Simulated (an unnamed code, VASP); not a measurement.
# WSeS: VASP beside the unnamed code, part 2 of 2

Wanted: the spread between two codes on one cell, functional and k mesh. The cell is taken from a series of runs on this material, whose earlier steps may have relaxed, scaled, displaced or heated it; both programs get it as it stands.

VASP 6.6.1 and the unnamed code.

So far: The structure; VASP: zone-centre phonons, PBEsol, pair 1.

**3. The unnamed code: zone-centre phonons, PBEsol, pair 1**

Level of this step: the unnamed code beside VASP: Kohn-Sham DFT, plane waves, PBEsol (unnamed code).

The unnamed code runs on its PAW soft_1 files.

The same cell, functional and mesh now go to the unnamed code, which takes its cutoff from its data sets.

Input file input.yaml:

```yaml
crystal:
  lattice:
    - [3.303206105, 0.0, 0.0]
    - [-1.6516030525, 2.8606604009, 0.0]
    - [0.0, 0.0, 30.4]
  atoms:
    - { symbol: W, position: [0.3333333333, 0.6666666667, 0.3297372128] }
    - { symbol: S, position: [0.6666666667, 0.3333333333, 0.3790439123] }
    - { symbol: Se, position: [0.6666666667, 0.3333333333, 0.2747715063] }
  periodic: [true, true, false]
kpoints:
  mp_grid: { grid: [12, 12, 1] }
hamiltonian:
  xc: pbesol
  pseudopotentials: { kind: paw, paw: { folder: soft_1 }, xc_functional: pbe }
scf:
  occupations: { method: fixed }
output:
  eigenvalues: true
phonons:
  method: dfpt
```

Launch:

```bash
$ dft run input.yaml --threads 4 --pin off --max-ram 16384MiB --backend cpu --events-out ev --progress --plain --runs-dir out
```

Numbers of over 12 decimals in the logs are rounded to 6 here.

What it wrote:

```text
Engine: dft, aarch64-unknown-linux-gnu
Pseudopotentials: kind: paw
Pseudopotential: W, paw, valence charge 14, recommended cutoff 420 eV (normal), soft_1/W.paw
Pseudopotential: S, paw, valence charge 6, recommended cutoff 420 eV (normal), soft_1/S.paw
Pseudopotential: Se, paw, valence charge 16, recommended cutoff 420 eV (normal), soft_1/Se.paw
Functional definition: PBEsol
  exchange = pbesol_x
  correlation = pbesol_c
Crystal: 3 atoms, lattice volume = 287.260 Å³
Basis set: ecut = 420 eV, 5717 PW (Γ), exchange–correlation on 48×48×432 points (8 copies of the dense FFT grid, shifted against one another)
Bands: 22, of which v1, the nominal top of the filled ones, is band 18 counted from 1 (17 counted from 0)
Symmetry: 6 space group operations
k-points: 43 of 144 (irreducible under 2 space group operations, time reversal used)
Non-local potential: W, projectors of the file, l = 0: 3, l = 1: 2, l = 2: 2, l = 3: 1
Non-local potential: S, projectors of the file, l = 0: 2, l = 1: 2, l = 2: 1
Non-local potential: Se, projectors of the file, l = 0: 2, l = 1: 2, l = 2: 3, l = 3: 1
PAW form: soft (Blöchl's): semilocal exchange-correlation on the pseudo side does not see the compensation charge
PAW frozen core: W, regenerated for the run's functional, and the local potential with it (the file was generated under x = pbe(κ = 0.804, μ = 0.219515), c = pbe(β = 0.066725))
PAW frozen core: S, regenerated for the run's functional, and the local potential with it (the file was generated under x = pbe(κ = 0.804, μ = 0.219515), c = pbe(β = 0.066725))
PAW frozen core: Se, regenerated for the run's functional, and the local potential with it (the file was generated under x = pbe(κ = 0.804, μ = 0.219515), c = pbe(β = 0.066725))
PAW one-centre angular grid: W, 590 points (default); XC on 64 Gauss nodes
PAW one-centre angular grid: S, 110 points (default); XC on 64 Gauss nodes
PAW one-centre angular grid: Se, 590 points (default); XC on 64 Gauss nodes
Initial density: superposition of atomic densities (neutral atoms: chi_scale 0, normalization atom)
Initial wavefunctions: pseudopotential atomic-orbital guess
Functional: x = pbesol(κ = 0.804, μ = 0.123457), c = pbesol(β = 0.046)
SCF iter   1: F=—  HF=-16569.183316 eV  |F-HF|=—  |Δ(HF+E_count)|=         —  Δρ=1.81e-2  dr2=1.32e0  ethr=3.10e-3  ⟨swp⟩=7.5  Hψ=5435  notcnv=0  defer=79
preconditioner: auto → Resta (q_TF=auto, 1.930 Å⁻¹)  ε∞=2.2  [insulator: Δε(μ)=1.142 eV  Ē_g=8.635 eV  n_scr=18 (ndim 8)  ℏωp=9.3 eV  f_vac=0.765  ε∞_Penn≈2.2  vacuum switching on, ρ_ref=5.4e-3 e/Å³]
SCF iter   2: F=—  HF=-16568.902239 eV  |F-HF|=—  |Δ(HF+E_count)|=   2.81e-1  Δρ=8.81e-3  dr2=7.92e-1  ethr=3.10e-3  ⟨swp⟩=4.2  Hψ=2041  notcnv=0  defer=82
SCF iter   3: F=—  HF=-16568.896805 eV  |F-HF|=—  |Δ(HF+E_count)|=   5.43e-3  Δρ=6.40e-3  dr2=9.19e-1  ethr=2.20e-3  ⟨swp⟩=4.1  Hψ=1687  notcnv=0  defer=75
SCF iter   4: F=—  HF=-16568.805252 eV  |F-HF|=—  |Δ(HF+E_count)|=   9.16e-2  Δρ=2.43e-3  dr2=1.98e-2  ethr=2.20e-3  ⟨swp⟩=3.3  Hψ=1516  notcnv=0  defer=84
SCF iter   5: F=—  HF=-16568.808853 eV  |F-HF|=—  |Δ(HF+E_count)|=   3.60e-3  Δρ=1.49e-3  dr2=6.34e-3  ethr=5.50e-5  ⟨swp⟩=4.0  Hψ=2135  notcnv=0  defer=84
SCF iter   6: F=—  HF=-16568.807635 eV  |F-HF|=—  |Δ(HF+E_count)|=   1.22e-3  Δρ=3.10e-4  dr2=3.45e-4  ethr=1.76e-5  ⟨swp⟩=3.6  Hψ=2029  notcnv=0  defer=85
SCF iter   7: F=—  HF=-16568.807706 eV  |F-HF|=—  |Δ(HF+E_count)|=   7.10e-5  Δρ=1.23e-4  dr2=4.07e-5  ethr=9.58e-7  ⟨swp⟩=3.0  Hψ=1745  notcnv=0  defer=84
SCF iter   8: F=—  HF=-16568.807734 eV  |F-HF|=—  |Δ(HF+E_count)|=   2.80e-5  Δρ=2.44e-5  dr2=4.83e-6  ethr=1.13e-7  ⟨swp⟩=3.7  Hψ=2169  notcnv=0  defer=84
SCF iter   9: F=—  HF=-16568.807732 eV  |F-HF|=—  |Δ(HF+E_count)|=   2.48e-6  Δρ=1.12e-5  dr2=4.13e-7  ethr=1.34e-8  ⟨swp⟩=2.7  Hψ=1812  notcnv=0  defer=81
SCF iter  10: F=—  HF=-16568.807730 eV  |F-HF|=—  |Δ(HF+E_count)|=   1.74e-6  Δρ=2.95e-6  dr2=6.01e-8  ethr=1.15e-9  ⟨swp⟩=3.4  Hψ=1670  notcnv=0  defer=80
SCF iter  11: F=—  HF=-16568.807730 eV  |F-HF|=—  |Δ(HF+E_count)|=   1.50e-8  Δρ=4.83e-7  dr2=1.90e-9  ethr=1.67e-10  ⟨swp⟩=3.0  Hψ=1921  notcnv=0  defer=80
SCF iter  12: F=—  HF=-16568.807730 eV  |F-HF|=—  |Δ(HF+E_count)|=   2.86e-9  Δρ=2.21e-7  dr2=1.19e-9  ethr=5.27e-12  ⟨swp⟩=3.6  Hψ=2170  notcnv=0  defer=80
SCF iter  13: F=—  HF=-16568.807730 eV  |F-HF|=—  |Δ(HF+E_count)|=  3.42e-10  Δρ=1.08e-7  dr2=3.07e-10  ethr=3.31e-12  ⟨swp⟩=2.8  Hψ=1343  notcnv=0  defer=80
SCF iter  14: F=-16568.807730 eV  HF=-16568.807730 eV  |F-HF|=8.73e-11  |Δ(HF+E_count)|=  1.60e-10  Δρ=5.17e-8  dr2=6.22e-11  ethr=1.00e-12  ⟨swp⟩=20.0  Hψ=9176  notcnv=0
SCF 1 converged in 14 iterations: F = -16568.807730 eV  dr2 = 6.22e-11
  greatest PAW one-centre occupation: 1.000 electrons in one spin orbital (limit 2), on the Se atom at site 2 (counted from 0), in its partial waves of l = 2
DFPT response loops at Γ: preconditioner auto → none (the input reference at scf.mixing.eps_inf says where Resta's filter doesn't serve); β = 0.50; Broyden in place of MSR1
SCF converged after 14 iterations
Free energy (F): -16568.807730 eV
Harris-Foulkes:  -16568.807730 eV  (|F-HF|=8.73e-11)
Internal energy: -16568.807730 eV  (E = F + TS)
E sigma→0 (E₀):  -16568.807730 eV
Fermi energy:    -5.374635 eV
--- Per-component energies (eV) ---
  E_band       = -1146.826344
  E_kinetic    = 637.095966
  E_local      = -79649.773989  (includes V_loc(G=0)·N_el)
  E_nonlocal   = -340.635302
  E_hartree    = 39486.345934
  E_xc         = -437.988856
  E_vxc        = -403.399429  (∫ρ·V_xc dr)
  E_paw        = -11129.514285  (= ΣΔE_a)
  E_vpaw       = -362.804630  (= ΣTr[D̂ρ^β])
  E_aug_tail   = -0.000220  (compensation charges beyond the density's cutoff)
  E_ewald      = 34864.370762
  E_core_change = 1.292259  (= ΣΔE_core)
  E_smearing   = -0.000000  (= −TS)
  E_closure    = -0.000000  (closes the sum)
  Σ components = -16568.807730   (vs F -16568.807730, Δ=0.00e0)
--- Band table (eV; the first three rows and the last of 43) ---
  k-point 0: bands = [... 14 lower, -7.4934, -7.0330, -7.0330, -5.3746, -2.7406, -2.7406, -2.4390, -2.4390]
  k-point 1: bands = [... 14 lower, -7.8084, -7.1766, -6.8886, -5.4497, -2.9143, -2.7438, -2.6024, -2.5024]
  k-point 2: bands = [... 14 lower, -8.2101, -7.4443, -6.8777, -5.7511, -3.2923, -2.8501, -2.8466, -2.0788]
  k-point 42: bands = [... 14 lower, -8.8920, -8.7645, -7.2908, -6.1165, -3.3984, -2.7867, -2.2312, -0.8390]
--- Phonons (Γ-DFPT): 6 representative perturbations + reference, on 43 of 144 k-points (Σ response iterations 27) ---
  k mesh reduced under 2 symmetry operations, with k and −k counted as one. Each operation leaves every solved perturbation unchanged. A smaller set is not used because it would not reduce the number of displacements times k-points to solve
  ASR residual: 7.605e-5 → 0.000e0 eV/Å²; symmetrization residual: 1.139e-5 eV/Å²
  ASR residual per site (eV/Å²): 6.91e-5 7.61e-5 5.32e-5
  Γ frequencies (cm⁻¹): 0.00 0.00 0.00 198.12 198.12 276.93 319.01 319.01 406.34
  non-analytic LO–TO correction: not included (Born effective charges unavailable; polar crystals: no LO–TO splitting at Γ)
```

Elapsed: 64 s, on 4 threads of Arm Neoverse V1, shared host; peak memory 1.3 GiB.

The column dr2 measures how far the density is from self-consistency, as an energy; F and HF (Harris–Foulkes) agree once it is small.

**4. Comparison**

Known differences besides the potentials themselves: fixed occupations in the unnamed code, narrow Gaussian smearing in VASP; the unnamed code cuts the interaction across the vacuum, VASP repeats the sheet without a dipole correction; the data sets hold 36 valence electrons in the unnamed code (on its PAW soft_1 files) and 18 in VASP; the cutoff is 420 eV in the unnamed code and 600 eV in VASP; the unnamed code makes its cores anew for this functional, VASP keeps those of its PBE data sets. Total energies have different zeros and are not compared.

Compared:

| quantity | unnamed code | VASP | difference |
| --- | --- | --- | --- |
| optical mode 1 to 2 (cm⁻¹) | 198.1 | 198.9 | -0.38 % |
| optical mode 3 (cm⁻¹) | 276.9 | 278.7 | -0.62 % |
| optical mode 4 to 5 (cm⁻¹) | 319.0 | 320.5 | -0.48 % |
| optical mode 6 (cm⁻¹) | 406.3 | 408.9 | -0.62 % |

Modes are paired by rising frequency, not by their patterns, so a pair may set unlike modes beside each other; they are those without the splitting of longitudinal modes. Where the cell holds vacuum, a pressure given here is an average over it and none of the material.

**5. VASP: zone-centre phonons, PBEsol, pair 2**

Second derivatives magnify differences that forces hide, and they need a tight electronic threshold.

Input file INCAR:

```
SYSTEM = WSeS
PREC = Accurate
ENCUT = 600
EDIFF = 1E-08
NELM = 120
ISMEAR = 0
SIGMA = 0.01
LREAL = .FALSE.
ALGO = Normal
GGA = PS
NBANDS = 15
LASPH = .TRUE.
LORBIT = 11
LWAVE = .FALSE.
LCHARG = .FALSE.
ISIF = 2
IBRION = 8
GGA_COMPAT = .FALSE.
EFERMI = MIDGAP
NELMDL = -8
KPAR = 2
```

Input file POSCAR:

```
WSeS
1.0
    3.3352760672      0.0000000000      0.0000000000
   -1.6676380336      2.8884338028      0.0000000000
    0.0000000000      0.0000000000     30.4000000000
W S Se
1 1 1
Direct
    0.3333333333      0.6666666667      0.3297358471
    0.6666666666      0.3333333334      0.3786844993
    0.6666666666      0.3333333334      0.2751322850
```

Input file KPOINTS:

```
Automatic mesh
0
Gamma
12 12 1
0 0 0
```

Potentials, in the order of the species: W, S and Se (PBE family, release 64).

Launch:

```bash
$ mpirun -np 2 vasp_std
```

What it wrote:

```text
[banner, memory and clock lines left out]
running    2 mpi-ranks, on    1 nodes
[...]
[... a notice as in an earlier step ...]

 LDA part: xc-table for (Slater+PW92), standard interpolation
 POSCAR, INCAR and KPOINTS ok, starting setup
[...]
entering main loop
       N       E                     dE             d eps       ncg     rms          rms(c)
DAV:   1     0.141689659441E+03    0.14169E+03   -0.58767E+03   570   0.927E+02
DAV:   2    -0.604723172687E+01   -0.14774E+03   -0.13630E+03   982   0.158E+02
DAV:   3    -0.250252433625E+02   -0.18978E+02   -0.18775E+02   823   0.723E+01
DAV:   4    -0.254524989006E+02   -0.42726E+00   -0.42448E+00   788   0.134E+01
[...]
DAV:  30    -0.241320374146E+02   -0.24786E-07    0.62205E-10   614   0.510E-05    0.464E-05
DAV:  31    -0.241320374251E+02   -0.10525E-07    0.71840E-10   614   0.301E-05    0.590E-06
DAV:  32    -0.241320374320E+02   -0.68867E-08    0.72599E-10   474   0.195E-05
   1 F= -.24132037E+02 E0= -.24132037E+02  d E =0.000000E+00
[...]
RMM:   9    -0.711007332059E-01    0.23842E-06    0.35091E-08  4087   0.461E-05    0.137E-05
RMM:  10    -0.711006283638E-01    0.10484E-06   -0.40920E-10  4042   0.204E-05    0.350E-06
RMM:  11    -0.711006315898E-01   -0.32260E-08   -0.12716E-08  4117   0.663E-06    0.272E-06
 first order change of Fermi-energy   0.12346E-03
 force on displaced ion       3 direction 1 :  -8.618  -0.000  -0.000
 Linear response progress:
  Degree of freedom:   6/  6
       N       E                     dE             d eps       ncg     rms          rms(c)
RMM:   1    -0.128840854764E+00   -0.12884E+00    0.68617E-02  1308   0.156E+00
RMM:   2    -0.127429593899E+00    0.14113E-02   -0.28757E-03   911   0.351E-01    0.252E-01
RMM:   3    -0.127261088849E+00    0.16851E-03   -0.31703E-04   950   0.104E-01    0.198E-01
RMM:   4    -0.127289940831E+00   -0.28852E-04   -0.26782E-04   963   0.730E-02    0.413E-02
[...]
RMM:  12    -0.127302392999E+00   -0.80037E-06   -0.27865E-07  1074   0.278E-04    0.531E-05
RMM:  13    -0.127302631280E+00   -0.23828E-06   -0.29968E-07  1097   0.316E-04    0.361E-05
RMM:  14    -0.127302628789E+00    0.24912E-08    0.87327E-08  1105   0.890E-05    0.167E-05
 first order change of Fermi-energy  -0.92367E+00
 force on displaced ion       3 direction 3 :   0.000  -0.000 -16.322
 Linear response finished
```

Parts of OUTCAR (step 5):

```text
  Total       -3.6040751     -3.6040751     -0.1130836      0.0000000      0.0000000      0.0000000
  in kB      -19.7168089    -19.7168089     -0.6186464      0.0000000      0.0000000      0.0000000
  external PRESSURE =     -13.3507547 kB  Pullay stress =       0.0000000 kB

 POSITION                                       TOTAL-FORCE (eV/Angst)
 -----------------------------------------------------------------------------------
     -0.00000      1.92562     10.02397        -0.000000      0.000000      0.011250
      1.66764      0.96281     11.51201         0.000000     -0.000000     -0.039729
      1.66764      0.96281      8.36402        -0.000000      0.000000      0.028478
 -----------------------------------------------------------------------------------
    total drift:                                0.000000     -0.000000      0.000113

[... 1 part as in an earlier step ...]

[... 1 further part left out ...]
```

**6. The unnamed code: zone-centre phonons, PBEsol, pair 2**

The same cell, functional and mesh now go to the unnamed code, which takes its cutoff from its data sets.

The cell is taken from a series of runs on this material, whose earlier steps may have relaxed, scaled, displaced or heated it; both programs get it as it stands.

input.yaml, the sections that differ from step 3:

```yaml
crystal:
  lattice:
    - [3.3352760672, 0.0, 0.0]
    - [-1.6676380336, 2.8884338028, 0.0]
    - [0.0, 0.0, 30.4]
  atoms:
    - { symbol: W, position: [0.3333333333, 0.6666666667, 0.3297358471] }
    - { symbol: S, position: [0.6666666667, 0.3333333333, 0.3786844993] }
    - { symbol: Se, position: [0.6666666667, 0.3333333333, 0.275132285] }
  periodic: [true, true, false]
# kpoints, hamiltonian, scf, output, phonons: as in step 3
```

Launch:

```bash
$ dft run input.yaml --threads 4 --pin off --max-ram 16384MiB --backend cpu --events-out ev --progress --plain --runs-dir out
```

What it wrote:

```text
[...]
Crystal: 3 atoms, lattice volume = 292.865 Å³
Basis set: ecut = 420 eV, 5777 PW (Γ), exchange–correlation on 48×48×432 points (8 copies of the dense FFT grid, shifted against one another)
Bands: 22, of which v1, the nominal top of the filled ones, is band 18 counted from 1 (17 counted from 0)
Symmetry: 6 space group operations
k-points: 43 of 144 (irreducible under 2 space group operations, time reversal used)
[...]
k-point 2: bands = [... 14 lower, -8.3009, -7.5383, -6.8669, -5.7263, -3.3274, -2.9221, -2.9196, -2.1905]
  k-point 42: bands = [... 14 lower, -8.8619, -8.7737, -7.2615, -6.1598, -3.5018, -2.9140, -2.2734, -0.9510]
[...]
ASR residual: 1.510e-4 → 0.000e0 eV/Å²; symmetrization residual: 1.368e-5 eV/Å²
  ASR residual per site (eV/Å²): 1.51e-4 8.96e-5 3.21e-5
  Γ frequencies (cm⁻¹): 0.00 0.00 0.00 196.07 196.07 275.44 314.14 314.14 401.91
[...]
[key lines of the parts left out:]
SCF converged after 14 iterations
Free energy (F): -16568.748701 eV
Fermi energy:    -5.315315 eV
```

It took 69 s on 4 threads of Arm Neoverse V1, shared host; peak memory 1.3 GiB.

**7. Side by side**

What differs besides the data sets and the points named for the pairs above, as far as they apply: the data sets hold 36 valence electrons in the unnamed code (on its PAW soft_1 files) and 18 in VASP. Total energies have different zeros and are not compared.

Compared:

| quantity | unnamed code | VASP | difference |
| --- | --- | --- | --- |
| optical mode 1 to 2 (cm⁻¹) | 196.1 | 196.7 | -0.31 % |
| optical mode 3 (cm⁻¹) | 275.4 | 277.1 | -0.58 % |
| optical mode 4 to 5 (cm⁻¹) | 314.1 | 315.5 | -0.44 % |
| optical mode 6 (cm⁻¹) | 401.9 | 404.3 | -0.59 % |

Modes are paired by rising frequency, not by their patterns, so a pair may set unlike modes beside each other; they are those without the splitting of longitudinal modes. Where the cell holds vacuum, a pressure given here is an average over it and none of the material.

**8. Outcome**

| Property | Result |
| --- | --- |
| r.m.s. difference of the optical zone-centre modes, each program's sorted by frequency (zone-centre phonons, PBEsol, pair 1) | 1.6 cm⁻¹ |
| difference in optical mode 3 (zone-centre phonons, PBEsol, pair 1) | -0.6 % |
| r.m.s. difference of the optical zone-centre modes, each program's sorted by frequency (zone-centre phonons, PBEsol, pair 2) | 1.5 cm⁻¹ |
| difference in optical mode 6 (zone-centre phonons, PBEsol, pair 2) | -0.6 % |

The r.m.s. difference of the optical zone-centre modes, each program's sorted by frequency is 1.6 cm⁻¹ (zone-centre phonons, PBEsol, pair 1). The data sets hold unlike numbers of valence electrons (36 in the unnamed code and 18 in VASP), so part of the differences may come from the potentials. Among the rows given in per cent, the largest difference of the zone-centre phonons, PBEsol, pair 1 pair is in optical mode 3, -0.6 %. Among the rows given in per cent, the largest difference of the zone-centre phonons, PBEsol, pair 2 pair is in optical mode 6, -0.6 %. How closely two codes agree says nothing of how well the functional describes the real material.

[Lines on the potential files, build, host, timing and source positions are cut from VASP's logs without a mark.]

[Logs are printed without paths, hosts, clocks, repeated set-up lines and the standing remarks that a program may print on its own settings, such as how far it seeks lower states.]

[Hosts, paths, dates, database ids (printed as entryN), source tags and the programs' standing remarks are cut or masked in the printed files.]

[VASP runs that did not converge can be left out without a line of their own.]
